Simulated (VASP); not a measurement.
A VASP calculation is set up with these files.

INCAR:
```
SYSTEM = NbN
PREC = Accurate
ENCUT = 520
EDIFF = 1E-6
NELM = 60
ALGO = VeryFast
LREAL = .FALSE.
LASPH = .TRUE.
ISMEAR = 1
SIGMA = 0.1
GGA = PE
LMAXMIX = 4
LWAVE = .FALSE.
LCHARG = .FALSE.
ISIF = 2
NELMDL = -1
```

POSCAR:
```
NbN
1
    0.0000000000     2.1950000000     2.1950000000
    2.1950000000     0.0000000000     2.1950000000
    2.1950000000     2.1950000000     0.0000000000
Nb N
1 1
Direct
  0.0000000000   0.0000000000   0.0000000000
  0.5000000000   0.5000000000   0.5000000000
```

### KPOINTS
```
Automatic mesh
0
Gamma
11 11 11
0 0 0
```

POTCAR, in this order: Nb_sv N (PBE.64 set). Program: vasp_std.

**Question.** Does this input run properly? What does VASP do?

**Answer.** There is a fault: ALGO = VeryFast starts from random orbitals with almost no delay (NELMDL = -1). The run did not converge; its last values are not results. Against the sound run, the energy per atom (σ→0) rises by 387.220 eV/atom; the pressure rises by 2328.10 GPa.

File standard output:
```
...
RMM:  23     0.760702364182E+03   -0.49179E+00   -0.50406E+00  2805   0.548E+01    0.619E+00
RMM:  24     0.760338002615E+03   -0.36436E+00   -0.37976E+00  2805   0.533E+01    0.109E+01
RMM:  25     0.759902842391E+03   -0.43516E+00   -0.45500E+00  2805   0.520E+01    0.361E+00
RMM:  26     0.759581005953E+03   -0.32184E+00   -0.34017E+00  2804   0.508E+01    0.884E+00
RMM:  27     0.759184176199E+03   -0.39683E+00   -0.41394E+00  2804   0.495E+01    0.270E+00
RMM:  28     0.758876697952E+03   -0.30748E+00   -0.32511E+00  2804   0.483E+01    0.831E+00
RMM:  29     0.758529653379E+03   -0.34704E+00   -0.36650E+00  2804   0.472E+01    0.217E+00
RMM:  30     0.758236088115E+03   -0.29357E+00   -0.29779E+00  2805   0.461E+01    0.798E+00
RMM:  31     0.757920486705E+03   -0.31560E+00   -0.33260E+00  2804   0.451E+01    0.296E+00
RMM:  32     0.757673814110E+03   -0.24667E+00   -0.26469E+00  2803   0.442E+01    0.793E+00
RMM:  33     0.757387716498E+03   -0.28610E+00   -0.29312E+00  2804   0.433E+01    0.389E+00
RMM:  34     0.757137792576E+03   -0.24992E+00   -0.24232E+00  2801   0.424E+01    0.983E+00
RMM:  35     0.756865875019E+03   -0.27192E+00   -0.28760E+00  2804   0.415E+01    0.665E+00
RMM:  36     0.756660984854E+03   -0.20489E+00   -0.22104E+00  2805   0.407E+01    0.969E+00
RMM:  37     0.756447489940E+03   -0.21349E+00   -0.23037E+00  2812   0.400E+01    0.700E+00
RMM:  38     0.756289833770E+03   -0.15766E+00   -0.17484E+00  2790   0.393E+01    0.989E+00
WARNING in EDDRMM: call to ZHEGV failed, returncode =   8  4      2
RMM:  39     0.756128597764E+03   -0.16124E+00   -0.17884E+00  2801   0.387E+01    0.737E+00
RMM:  40     0.756012363302E+03   -0.11623E+00   -0.13335E+00  2790   0.381E+01    0.101E+01
RMM:  41     0.755829409918E+03   -0.18295E+00   -0.19994E+00  2800   0.374E+01    0.785E+00
RMM:  42     0.755707635131E+03   -0.12177E+00   -0.13715E+00  2801   0.369E+01    0.123E+01
RMM:  43     0.755559956488E+03   -0.14768E+00   -0.16363E+00  2798   0.363E+01    0.132E+01
RMM:  44     0.755442767900E+03   -0.11719E+00   -0.11842E+00  2798   0.358E+01    0.207E+01
RMM:  45     0.755314648048E+03   -0.12812E+00   -0.13863E+00  2807   0.352E+01    0.185E+01
RMM:  46     0.755237440349E+03   -0.77208E-01   -0.86335E-01  2773   0.347E+01    0.241E+01
RMM:  47     0.755137419452E+03   -0.10002E+00   -0.12060E+00  2770   0.342E+01    0.192E+01
RMM:  48     0.755040571562E+03   -0.96848E-01   -0.11465E+00  2802   0.337E+01    0.205E+01
RMM:  49     0.754916279556E+03   -0.12429E+00   -0.15248E+00  2797   0.333E+01    0.153E+01
RMM:  50     0.754826536848E+03   -0.89743E-01   -0.10929E+00  2806   0.328E+01    0.169E+01
RMM:  51     0.754717503133E+03   -0.10903E+00   -0.12358E+00  2818   0.323E+01    0.145E+01
RMM:  52     0.754628288726E+03   -0.89214E-01   -0.10429E+00  2784   0.319E+01    0.168E+01
RMM:  53     0.754511178631E+03   -0.11711E+00   -0.13574E+00  2820   0.315E+01    0.139E+01
RMM:  54     0.754420054215E+03   -0.91124E-01   -0.10840E+00  2819   0.311E+01    0.156E+01
RMM:  55     0.754309933802E+03   -0.11012E+00   -0.12787E+00  2815   0.307E+01    0.132E+01
RMM:  56     0.754224852073E+03   -0.85082E-01   -0.10088E+00  2809   0.303E+01    0.147E+01
RMM:  57     0.754128949413E+03   -0.95903E-01   -0.11195E+00  2792   0.300E+01    0.130E+01
RMM:  58     0.754055016932E+03   -0.73932E-01   -0.88977E-01  2788   0.296E+01    0.142E+01
RMM:  59     0.753977562182E+03   -0.77455E-01   -0.92395E-01  2774   0.293E+01    0.125E+01
WARNING in EDDRMM: call to ZHEGV failed, returncode =   6  3      2
RMM:  60     0.753920012234E+03   -0.57550E-01   -0.71845E-01  2724   0.290E+01

 -----------------------------------------------------------------------------
|                                                                             |
|           W    W    AA    RRRRR   N    N  II  N    N   GGGG   !!!           |
|           W    W   A  A   R    R  NN   N  II  NN   N  G    G  !!!           |
|           W    W  A    A  R    R  N N  N  II  N N  N  G       !!!           |
|           W WW W  AAAAAA  RRRRR   N  N N  II  N  N N  G  GGG   !            |
|           WW  WW  A    A  R   R   N   NN  II  N   NN  G    G                |
|           W    W  A    A  R    R  N    N  II  N    N   GGGG   !!!           |
|                                                                             |
|     The electronic self-consistency was not achieved in the given           |
|     number of steps (NELM). The forces and other quantities evaluated       |
|     might not be reliable so examine the results carefully. If you find     |
|     spurious results, we suggest increasing NELM, if you were close to      |
|     convergence or switching to a different ALGO or adjusting the           |
|     density mixing parameters otherwise.                                    |
|                                                                             |
 -----------------------------------------------------------------------------

   1 F= 0.75392001E+03 E0= 0.75391995E+03  d E =0.180071E-03
```

File OUTCAR:
```
------------------------ aborting loop EDIFF was not reached (unconverged)  ----------------------------
  FORCE on cell =-STRESS in cart. coord.  units (eV):
  Direction    XX          YY          ZZ          XY          YZ          ZX
  --------------------------------------------------------------------------------------
  Total      308.1750949    308.1750949    308.1750949      0.0000000      0.0000000      0.0000000
  in kB    23343.9611274  23343.9611274  23343.9611274      0.0000000      0.0000000      0.0000000
  external PRESSURE =   23343.9611274 kB  Pullay stress =       0.0000000 kB
  volume of cell :       21.15
      direct lattice vectors                 reciprocal lattice vectors
     0.000000000  2.195000000  2.195000000    -0.227790433  0.227790433  0.227790433
     2.195000000  0.000000000  2.195000000     0.227790433 -0.227790433  0.227790433
     2.195000000  2.195000000  0.000000000     0.227790433  0.227790433 -0.227790433
  FREE ENERGIE OF THE ION-ELECTRON SYSTEM (eV)
  ---------------------------------------------------
  free  energy   TOTEN  =       753.9200122338 eV

  energy  without entropy=      753.9198321627  energy(sigma->0) =      753.91995221
```
(Selected blocks of OUTCAR.)

To mend it, set ALGO = Normal, remove NELMDL.

The mended run (PBE GGA, plane waves, VASP's PBE PAW potentials (set 64)) converges, and its OSZICAR ends with
```
   1 F= -.20520853E+02 E0= -.20520707E+02  d E =-.438243E-03
```

The compound is NbN in the rock salt structure, the cubic δ form, which competes with hexagonal ones. The cell was not relaxed at this level.
